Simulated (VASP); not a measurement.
Method: PBEsol GGA, VASP's PBE PAW potentials (set 64) (plane waves; VASP).

VASP input:

File KPOINTS:
```
Automatic mesh
0
Gamma
7 7 7
0 0 0
```

INCAR:
```
LMAXMIX = 6   # l cut-off of mixed one-centre charges
EDIFFG = -0.01   # ionic stop
LREAL = .FALSE.
LCHARG = .FALSE.
IBRION = 2   # conjugate gradients
NSW = 60
LASPH = .TRUE.
GGA = PS
ISMEAR = 0
SYSTEM = LaP
NELM = 100
ISIF = 3   # ions, shape and volume
EDIFF = 1E-6
PREC = Accurate
ALGO = Normal
ENCUT = 400
SIGMA = 0.05   # width (eV)
LWAVE = .FALSE.
```

File POSCAR:
```
LaP
1.0
  0.0000000000   3.0125000000   3.0125000000
  3.0125000000   0.0000000000   3.0125000000
  3.0125000000   3.0125000000   0.0000000000
P La
1 1
Cart
  3.0125000000   3.0125000000   3.0125000000
  0.0000000000   0.0000000000   0.0000000000
```

POTCAR, in this order: P La (PBE.64 set). Program: vasp_std.

The resulting files:

File OUTCAR:
```
 ion  position               nearest neighbor table
   1  0.500  0.500  0.500-   2 3.01   2 3.01   2 3.01   2 3.01   2 3.01   2 3.01
   2  0.000  0.000  0.000-   1 3.01   1 3.01   1 3.01   1 3.01   1 3.01   1 3.01
  LATTYP: Found a face centered cubic cell.
 ALAT       =     6.0250000000
 Subroutine PRICEL returns:
 Original cell was already a primitive cell.
 Subroutine GETGRP returns: Found 48 space group operations
The static configuration has the point symmetry O_h .
The dynamic configuration has the point symmetry O_h .
 Subroutine INISYM returns: Found 48 space group operations
 Subroutine IBZKPT returns following result:
 Found     20 irreducible k-points:

 Following reciprocal coordinates:
            Coordinates               Weight
  0.000000  0.000000  0.000000      1.000000
  0.142857  0.000000  0.000000      8.000000
  0.285714  0.000000  0.000000      8.000000
  0.428571  0.000000  0.000000      8.000000
  0.142857  0.142857  0.000000      6.000000
  0.285714  0.142857  0.000000     24.000000
  0.428571  0.142857  0.000000     24.000000
 -0.428571  0.142857  0.000000     24.000000
 -0.285714  0.142857  0.000000     24.000000
 -0.142857  0.142857  0.000000     12.000000
  0.285714  0.285714  0.000000      6.000000
  0.428571  0.285714  0.000000     24.000000
 -0.428571  0.285714  0.000000     24.000000
 -0.285714  0.285714  0.000000     12.000000
  0.428571  0.428571  0.000000      6.000000
 -0.428571  0.428571  0.000000     12.000000
  0.428571  0.285714  0.142857     24.000000
 -0.428571  0.285714  0.142857     48.000000
 -0.428571  0.428571  0.142857     24.000000
 -0.285714  0.428571  0.142857     24.000000
   k-points           NKPTS =     20   k-points in BZ     NKDIM =     20   number of bands    NBANDS=     12
   number of dos      NEDOS =    301   number of ions     NIONS =      2
   total plane-waves  NPLWV =  21952
   dimension x,y,z NGX =    28 NGY =   28 NGZ =   28
   dimension x,y,z NGXF=    56 NGYF=   56 NGZF=   56
   ions per type =               1   1
   PREC   = accura    normal or accurate (medium, high low for compatibility)
   ISTART =      0    job   : 0-new  1-cont  2-samecut
   ICHARG =      2    charge: 1-file 2-atom 10-const
   ISPIN  =      1    spin polarized calculation?
   LNONCOLLINEAR =      F non collinear calculations
   LSORBIT =      F    spin-orbit coupling
   INIWAV =      1    electr: 0-lowe 1-rand  2-diag
   ENCUT  =  400.0 eV  29.40 Ry    5.42 a.u.   6.95  6.95  6.95*2*pi/ulx,y,z
   NELM   =    100;   NELMIN=  2; NELMDL= -5     # of ELM steps
   EDIFF  = 0.1E-05   stopping-criterion for ELM
   LREAL  =      F    real-space projection
   NLSPLINE    = F    spline interpolate recip. space projectors
   LMAXMIX     =    6 max onsite mixed and CHGCAR
   VOSKOWN=      0    Vosko Wilk Nusair interpolation
   EDIFFG = -.1E-01   stopping-criterion for IOM
   NSW    =     60    number of steps for IOM
   NBLOCK =      1;   KBLOCK =     60    inner block; outer block
   IBRION =      2    ionic relax: 0-MD 1-quasi-New 2-CG
   NFREE  =      1    steps in history (QN), initial steepest desc. (CG)
   ISIF   =      3    stress and relaxation
   ISYM   =      2    0-nonsym 1-usesym 2-fastsym
   TEIN   =    0.0    initial temperature
   TEBEG  =    0.0;   TEEND  =   0.0 temperature during run
   SMASS  =  -3.00    Nose mass-parameter (am)
   PSTRESS=    0.0 pullay stress
   NELECT =      16.0000    total number of electrons
   EFERMI =   0.00;   METHOD = LEGACY
   ISMEAR =     0;   SIGMA  =   0.05  broadening in eV -4-tet -1-fermi 0-gaus
   IALGO  =     38    algorithm
   LDIAG  =      T    sub-space diagonalisation (order eigenvalues)
   IMIX   =      4    mixing-type and parameters
     AMIX     =   0.40;   BMIX     =  1.00
     AMIX_MAG =   1.60;   BMIX_MAG =  1.00
...
```

**OSZICAR**
```
       N       E                     dE             d eps       ncg     rms          rms(c)
DAV:   1     0.127091078929E+03    0.12709E+03   -0.48411E+03   480   0.136E+03
DAV:   2    -0.271599411276E+01   -0.12981E+03   -0.12654E+03   672   0.234E+02
DAV:   3    -0.137958794324E+02   -0.11080E+02   -0.10955E+02   712   0.104E+02
DAV:   4    -0.144889382123E+02   -0.69306E+00   -0.69028E+00   844   0.213E+01
DAV:   5    -0.145291452613E+02   -0.40207E-01   -0.40178E-01   776   0.503E+00    0.399E+00
DAV:   6    -0.142275857230E+02    0.30156E+00   -0.11897E+00   780   0.580E+00    0.265E+00
DAV:   7    -0.142155590659E+02    0.12027E-01   -0.82263E-02   848   0.202E+00    0.126E+00
DAV:   8    -0.142144825012E+02    0.10766E-02   -0.23569E-02   736   0.187E+00    0.218E-01
DAV:   9    -0.142147351396E+02   -0.25264E-03   -0.23471E-03   928   0.453E-01    0.179E-01
DAV:  10    -0.142152667517E+02   -0.53161E-03   -0.48861E-03   776   0.768E-01    0.559E-02
DAV:  11    -0.142151494015E+02    0.11735E-03   -0.10453E-03   824   0.346E-01    0.360E-02
DAV:  12    -0.142151830550E+02   -0.33653E-04   -0.13942E-04   840   0.828E-02    0.215E-02
DAV:  13    -0.142151948527E+02   -0.11798E-04   -0.45188E-05   832   0.418E-02    0.119E-02
DAV:  14    -0.142151959688E+02   -0.11161E-05   -0.44280E-05   744   0.610E-02    0.201E-03
DAV:  15    -0.142151973888E+02   -0.14200E-05   -0.32626E-06   692   0.218E-02    0.207E-03
DAV:  16    -0.142151973087E+02    0.80093E-07   -0.47787E-07   480   0.655E-03
   1 F= -.14215197E+02 E0= -.14214708E+02  d E =-.142152E+02
       N       E                     dE             d eps       ncg     rms          rms(c)
DAV:   1    -0.143476324975E+02   -0.13244E+00   -0.42164E+00   604   0.225E+01    0.179E+00
DAV:   2    -0.142511547594E+02    0.96478E-01   -0.28034E-01   828   0.866E+00    0.918E-01
DAV:   3    -0.142174021922E+02    0.33753E-01   -0.18710E-01   756   0.498E+00    0.309E-01
DAV:   4    -0.142172054675E+02    0.19672E-03   -0.12143E-02   848   0.131E+00    0.187E-01
DAV:   5    -0.142173862145E+02   -0.18075E-03   -0.10982E-03   808   0.303E-01    0.138E-01
DAV:   6    -0.142176797036E+02   -0.29349E-03   -0.92704E-04   772   0.299E-01    0.295E-02
DAV:   7    -0.142176951650E+02   -0.15461E-04   -0.12242E-04   872   0.859E-02    0.206E-02
DAV:   8    -0.142176991318E+02   -0.39668E-05   -0.31086E-05   828   0.590E-02    0.663E-03
DAV:   9    -0.142177014111E+02   -0.22793E-05   -0.11431E-05   664   0.307E-02    0.180E-03
DAV:  10    -0.142177012234E+02    0.18762E-06   -0.70877E-07   456   0.123E-02
   2 F= -.14217701E+02 E0= -.14217249E+02  d E =-.250391E-02
       N       E                     dE             d eps       ncg     rms          rms(c)
DAV:   1    -0.142480055032E+02   -0.30304E-01   -0.81075E-01   596   0.958E+00    0.807E-01
DAV:   2    -0.142284204387E+02    0.19585E-01   -0.64279E-02   856   0.416E+00    0.389E-01
DAV:   3    -0.142224927886E+02    0.59277E-02   -0.32008E-02   788   0.211E+00    0.111E-01
DAV:   4    -0.142224670343E+02    0.25754E-04   -0.14124E-03   844   0.400E-01    0.742E-02
DAV:   5    -0.142224914477E+02   -0.24413E-04   -0.15510E-04   824   0.119E-01    0.541E-02
DAV:   6    -0.142225059645E+02   -0.14517E-04   -0.39473E-05   888   0.567E-02    0.347E-02
DAV:   7    -0.142225165795E+02   -0.10615E-04   -0.92882E-05   700   0.952E-02    0.666E-03
DAV:   8    -0.142225173900E+02   -0.81048E-06   -0.13267E-05   888   0.319E-02    0.241E-03
DAV:   9    -0.142225174554E+02   -0.65430E-07   -0.50183E-07   440   0.765E-03
   3 F= -.14222517E+02 E0= -.14222010E+02  d E =-.732015E-02
```

OUTCAR:
```
------------------------ aborting loop because EDIFF is reached ----------------------------------------
  FORCE on cell =-STRESS in cart. coord.  units (eV):
  Direction    XX          YY          ZZ          XY          YZ          ZX
  --------------------------------------------------------------------------------------
  Total       -0.0017570     -0.0017570     -0.0017570      0.0000000      0.0000000      0.0000000
  in kB       -0.0527435     -0.0527435     -0.0527435      0.0000000      0.0000000      0.0000000
  external PRESSURE =      -0.0527435 kB  Pullay stress =       0.0000000 kB
  volume of cell :       53.37
      direct lattice vectors                 reciprocal lattice vectors
    -0.000000000  2.988332527  2.988332527    -0.167317390  0.167317390  0.167317390
     2.988332527  0.000000000  2.988332527     0.167317390 -0.167317390  0.167317390
     2.988332527  2.988332527  0.000000000     0.167317390  0.167317390 -0.167317390
 POSITION                                       TOTAL-FORCE (eV/Angst)
 -----------------------------------------------------------------------------------
      2.98833      2.98833      2.98833         0.000000     -0.000000      0.000000
      0.00000      0.00000      0.00000         0.000000      0.000000     -0.000000
 -----------------------------------------------------------------------------------
    total drift:                                0.000000      0.000000      0.000000
  FREE ENERGIE OF THE ION-ELECTRON SYSTEM (eV)
  ---------------------------------------------------
  free  energy   TOTEN  =       -14.2225174554 eV

  energy  without entropy=      -14.2215017764  energy(sigma->0) =      -14.22200962

 reached required accuracy - stopping structural energy minimisation
```
(Selected blocks of OUTCAR.)

### CONTCAR
```
LaP
   1.00000000000000
    -0.0000000000000000    2.9883325272888683    2.9883325272888683
     2.9883325272888683    0.0000000000000000    2.9883325272888683
     2.9883325272888683    2.9883325272888683    0.0000000000000000
  P               La
     1     1
Direct
     0.5000000000000000    0.5000000000000000    0.5000000000000000
     0.0000000000000000    0.0000000000000000    0.0000000000000000
```

**OUTCAR**
```
 val. band max:        6.4648903072   @ k =   0.4286   0.4286   0.0000

 cond. band min:       6.6923355083   @ k =   0.0000   0.0000   0.0000


 Fermi energy:         6.4984354715

 k-point     1 :       0.0000    0.0000    0.0000
  band No.  band energies     occupation
      1     -25.0476      2.00000
      2      -8.5652      2.00000
      3      -8.5652      2.00000
      4      -8.5652      2.00000
      5      -2.6344      2.00000
      6       6.6923      0.00000
      7       6.6923      0.00000
      8       6.6923      0.00000
      9       8.3132      0.00000
     10       8.3132      0.00000
     11       8.3132      0.00000
     12       9.2188      0.00000

 k-point     2 :       0.1429    0.0000    0.0000
  band No.  band energies     occupation
      1     -25.0372      2.00000
      2      -8.7300      2.00000
      3      -8.5760      2.00000
      4      -8.5760      2.00000
      5      -2.3445      2.00000
      6       5.8188      2.00000
      7       6.1330      2.00000
      8       6.1330      2.00000
      9       8.3521      0.00000
     10       8.6002      0.00000
     11       8.6002      0.00000
     12       9.5786      0.00000

 k-point     3 :       0.2857    0.0000    0.0000
  band No.  band energies     occupation
      1     -25.0137      2.00000
      2      -9.0636      2.00000
      3      -8.6000      2.00000
      4      -8.6000      2.00000
      5      -1.6880      2.00000
      6       4.4692      2.00000
      7       5.3522      2.00000
      8       5.3522      2.00000
      9       8.6006      0.00000
     10       9.1798      0.00000
     11       9.1798      0.00000
     12       9.7896      0.00000

 k-point     4 :       0.4286    0.0000    0.0000
  band No.  band energies     occupation
      1     -24.9947      2.00000
      2      -9.3033      2.00000
      3      -8.6190      2.00000
      4      -8.6190      2.00000
      5      -1.1207      2.00000
      6       3.5629      2.00000
...
```

The "val. band max" and "cond. band min" lines don't show a band gap. The 16 electrons would fill eight bands, yet bands 6 to 8 are empty at Γ, so LaP is a metal at this level. The two lines only sort the levels of the 7×7×7 mesh by occupation.

Energy and stress use the plane-wave basis of the starting cell.

The structure comes from a measured LaP entry (Fm-3m) of the Crystallography Open Database, whose conditions weren't checked. This run relaxes it. Symmetry was kept, so distortions that lower it aren't found.
